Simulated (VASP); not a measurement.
Method: r2SCAN meta-GGA, VASP's PBE PAW potentials (set 64) (plane waves; VASP 6.6.1).

VASP ran on this input.

### INCAR
```
SYSTEM = Yb
PREC = Accurate
ENCUT = 400
EDIFF = 1E-7
NELM = 100
ALGO = Normal
LREAL = .FALSE.
LASPH = .TRUE.
ISMEAR = -5
METAGGA = R2SCAN
LMIXTAU = .TRUE.
LMAXMIX = 6
LWAVE = .FALSE.
LCHARG = .FALSE.
LORBIT = 11
NEDOS = 601
ISIF = 2
```

**POSCAR**
```
Yb
3.8067820
  0.0000000000   0.7071067911   0.7071067911
  0.7071067911   0.0000000000   0.7071067911
  0.7071067911   0.7071067911   0.0000000000
Yb
1
Cartesian
  0.0000000000   0.0000000000   0.0000000000
```

**KPOINTS**
```
Automatic mesh
0
Gamma
13 13 13
0 0 0
```

### KPOINTS_OPT
```
k-points along high-symmetry lines
10
Line-mode
Reciprocal
  0.000000   0.000000   0.000000 ! GAMMA
  0.500000   0.000000   0.500000 ! X

  0.500000   0.000000   0.500000 ! X
  0.625000   0.250000   0.625000 ! U

  0.375000   0.375000   0.750000 ! K
  0.000000   0.000000   0.000000 ! GAMMA

  0.000000   0.000000   0.000000 ! GAMMA
  0.500000   0.500000   0.500000 ! L

  0.500000   0.500000   0.500000 ! L
  0.500000   0.250000   0.750000 ! W

  0.500000   0.250000   0.750000 ! W
  0.500000   0.000000   0.500000 ! X
```

POTCAR, in this order: Yb_2 (PBE.64 set). Program: vasp_std.

Output

**OSZICAR**
```
       N       E                     dE             d eps       ncg     rms          rms(c)
DAV:   1    -0.303609489974E+02   -0.30361E+02   -0.40839E+03  1448   0.750E+02
DAV:   2    -0.335418958437E+02   -0.31809E+01   -0.31782E+01  1648   0.435E+01
DAV:   3    -0.335636015463E+02   -0.21706E-01   -0.21706E-01  2016   0.402E+00
DAV:   4    -0.335636495257E+02   -0.47979E-04   -0.47979E-04  1848   0.142E-01
DAV:   5    -0.335636495445E+02   -0.18770E-07   -0.18770E-07  1912   0.324E-03    0.948E+00
DAV:   6    -0.333439471176E+02    0.21970E+00   -0.36812E-01  1344   0.554E+00    0.535E+00
DAV:   7    -0.335158417551E+02   -0.17189E+00   -0.82723E-02  1344   0.327E+00    0.284E-01
DAV:   8    -0.333749283693E+02    0.14091E+00   -0.47312E-02  1408   0.238E+00    0.960E-02
DAV:   9    -0.334877558824E+02   -0.11283E+00   -0.31683E-02  1376   0.130E+00    0.104E-01
DAV:  10    -0.334846101925E+02    0.31457E-02   -0.18583E-04  1816   0.145E-01    0.108E-01
DAV:  11    -0.334554452452E+02    0.29165E-01   -0.53783E-03  1344   0.671E-01    0.152E-01
DAV:  12    -0.334547801028E+02    0.66514E-03   -0.17286E-04  1856   0.119E-01    0.189E-01
DAV:  13    -0.334546265228E+02    0.15358E-03   -0.27646E-04  1344   0.164E-01    0.119E-01
DAV:  14    -0.334546717885E+02   -0.45266E-04   -0.18197E-04  1528   0.109E-01    0.514E-02
DAV:  15    -0.334546830885E+02   -0.11300E-04   -0.13586E-05  1496   0.326E-02    0.856E-02
DAV:  16    -0.334546880617E+02   -0.49732E-05   -0.40252E-07  1888   0.480E-03    0.840E-02
DAV:  17    -0.334546645521E+02    0.23510E-04   -0.28052E-05  1352   0.291E-02    0.752E-02
DAV:  18    -0.334546847314E+02   -0.20179E-04   -0.18275E-05  1464   0.397E-02    0.398E-02
DAV:  19    -0.334546912065E+02   -0.64751E-05   -0.82729E-06  1376   0.216E-02    0.192E-02
DAV:  20    -0.334546865095E+02    0.46970E-05   -0.66823E-06  1480   0.141E-02    0.936E-03
DAV:  21    -0.334546881847E+02   -0.16753E-05   -0.58874E-07  1696   0.887E-03    0.699E-04
DAV:  22    -0.334546861860E+02    0.19988E-05   -0.85903E-07  1360   0.521E-03    0.306E-04
DAV:  23    -0.334546866625E+02   -0.47657E-06   -0.91421E-09   784   0.812E-04    0.125E-04
DAV:  24    -0.334546860875E+02    0.57509E-06   -0.16135E-08   696   0.121E-03    0.245E-04
DAV:  25    -0.334546864914E+02   -0.40389E-06   -0.38105E-09   680   0.484E-04    0.409E-05
DAV:  26    -0.334546863920E+02    0.99334E-07   -0.85683E-10   696   0.154E-04
   1 F= -.33454686E+02 E0= -.33454686E+02  d E =0.000000E+00
       N       E                     dE             ncg
```

### OUTCAR
```
------------------------ aborting loop because EDIFF is reached ----------------------------------------
  FORCE on cell =-STRESS in cart. coord.  units (eV):
  Direction    XX          YY          ZZ          XY          YZ          ZX
  --------------------------------------------------------------------------------------
  Total       -0.0259512     -0.0259512     -0.0259512      0.0000000     -0.0000000     -0.0000000
  in kB       -1.0658801     -1.0658801     -1.0658801      0.0000000     -0.0000000     -0.0000000
  external PRESSURE =      -1.0658801 kB  Pullay stress =       0.0000000 kB
  volume of cell :       39.01
      direct lattice vectors                 reciprocal lattice vectors
     0.000000000  2.691801404  2.691801404    -0.185749216  0.185749216  0.185749216
     2.691801404  0.000000000  2.691801404     0.185749216 -0.185749216  0.185749216
     2.691801404  2.691801404  0.000000000     0.185749216  0.185749216 -0.185749216
 POSITION                                       TOTAL-FORCE (eV/Angst)
 -----------------------------------------------------------------------------------
      0.00000      0.00000      0.00000         0.000000      0.000000      0.000000
 -----------------------------------------------------------------------------------
    total drift:                               -0.000000     -0.000000     -0.000000
  FREE ENERGIE OF THE ION-ELECTRON SYSTEM (eV)
  ---------------------------------------------------
  free  energy   TOTEN  =       -33.4546863920 eV

  energy  without entropy=      -33.4546863920  energy(sigma->0) =      -33.45468639

 total charge

# of ion       s       p       d       tot
------------------------------------------
    1        0.457   6.283   0.298   7.038
```
(Selected blocks of OUTCAR.)

The 4f electrons are frozen in the core of the lanthanide potential, so the 4f levels are missing from the bands. Yb is divalent here, with a full 4f shell that carries no moment. For a metal the tetrahedron method with Blöchl corrections gives inexact stress and forces.

The crystal is elemental Yb in the fcc structure, run without spin polarization. It was relaxed first, which changed the volume by -5 %.
